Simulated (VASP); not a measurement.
Level of theory: vdW-DF2, VASP's PBE PAW potentials (set 64) (plane waves; VASP).

VASP input:

**INCAR**
```
! general
SYSTEM  =CdTe
PREC    =Accurate
ENCUT   =520
LREAL   =.False.
LASPH   =.True.
ICHARG  =11

! electronic loop
EDIFF   =1E-7
NELM    =100
ALGO    =Normal
LMAXMIX =4

! smearing
ISMEAR  =0
SIGMA   =0.05

! functional
GGA     =ML
LUSE_VDW=.True.
AGGAC   =0.0
ZAB_VDW =-1.8867

! output
LWAVE   =.False.
LCHARG  =.False.
LORBIT  =11
```

**POSCAR**
```
CdTe
4.8163260
  0.0000000000   0.7071068422   0.7071068422
  0.7071068422   0.0000000000   0.7071068422
  0.7071068422   0.7071068422   0.0000000000
Cd Te
1 1
Cartesian
  0.0000000000   0.0000000000   0.0000000000
  0.3535534211   0.3535534211   0.3535534211
```

File KPOINTS:
```
k-points along high-symmetry lines
15
Line-mode
Reciprocal
  0.000000   0.000000   0.000000 ! GAMMA
 -0.500000  -0.500000   0.000000 ! X

 -0.500000  -0.500000   0.000000 ! X
 -0.375000  -0.375000   0.250000 ! U

 -0.375000  -0.000000   0.375000 ! K
  0.000000   0.000000   0.000000 ! GAMMA

  0.000000   0.000000   0.000000 ! GAMMA
  0.000000   0.000000   0.500000 ! L

  0.000000   0.000000   0.500000 ! L
 -0.500000  -0.250000   0.250000 ! W

 -0.500000  -0.250000   0.250000 ! W
 -0.500000  -0.500000   0.000000 ! X
```

POTCAR, in this order: Cd Te (PBE.64 set). Program: vasp_std. Read from the step before: CHGCAR.

The run wrote:

**OSZICAR**
```
       N       E                     dE             d eps       ncg     rms          rms(c)
DAV:   1     0.105326921237E+03    0.10533E+03   -0.82484E+03  2348   0.117E+03
DAV:   2     0.572003512648E+01   -0.99607E+02   -0.95494E+02  2720   0.272E+02
DAV:   3     0.154726301045E+01   -0.41728E+01   -0.41401E+01  2745   0.566E+01
DAV:   4     0.150508423105E+01   -0.42179E-01   -0.41777E-01  3338   0.515E+00
DAV:   5     0.150490029276E+01   -0.18394E-03   -0.18390E-03  2773   0.285E-01
DAV:   6     0.150489557517E+01   -0.47176E-05   -0.47175E-05  3314   0.326E-02
DAV:   7     0.150489550538E+01   -0.69788E-07   -0.69860E-07  2437   0.277E-03
   1 F= 0.15048955E+01 E0= 0.15060102E+01  d E =-.222938E-02
```

OUTCAR:
```
 val. band max:        1.1310378873   @ k =   0.0000   0.0000   0.0000

 cond. band min:       1.2001500188   @ k =   0.0000   0.0000   0.0000



 k-point     1 :       0.0000    0.0000    0.0000
  band No.  band energies     occupation
      1      -9.3840      2.00000
      2      -6.8732      2.00000
      3      -6.8732      2.00000
      4      -6.8732      2.00000
      5      -6.7138      2.00000
      6      -6.7138      2.00000
      7       1.1310      1.84914
      8       1.1310      1.84914
      9       1.1310      1.84914
     10       1.2002      0.60425
     11       5.7409      0.00000
     12       5.7409      0.00000
     13       5.7409      0.00000

 k-point     2 :      -0.0357   -0.0357    0.0000
  band No.  band energies     occupation
      1      -9.3795      2.00000
      2      -6.8721      2.00000
      3      -6.8721      2.00000
      4      -6.8700      2.00000
      5      -6.7142      2.00000
      6      -6.7136      2.00000
      7       0.7675      2.00000
      8       1.1062      1.96761
      9       1.1062      1.96761
     10       1.5688      0.00000
     11       5.6742      0.00000
     12       5.7798      0.00000
     13       5.7798      0.00000

 k-point     3 :      -0.0714   -0.0714    0.0000
  band No.  band energies     occupation
      1      -9.3660      2.00000
      2      -6.8687      2.00000
      3      -6.8687      2.00000
      4      -6.8604      2.00000
      5      -6.7152      2.00000
      6      -6.7129      2.00000
      7       0.3802      2.00000
      8       1.0348      1.99997
      9       1.0348      1.99997
     10       1.9696      0.00000
     11       5.5028      0.00000
     12       5.8932      0.00000
     13       5.8932      0.00000

 k-point     4 :      -0.1071   -0.1071    0.0000
  band No.  band energies     occupation
      1      -9.3443      2.00000
      2      -6.8633      2.00000
      3      -6.8633      2.00000
      4      -6.8443      2.00000
...
```

The density is held fixed in this step, so its total energy and stress have no physical meaning. Unless said otherwise, spin-orbit coupling is left out, though it shifts the bands of the heavy elements here.

The compound is CdTe in the zinc blende structure. It was relaxed first, which changed the volume by +16 %.
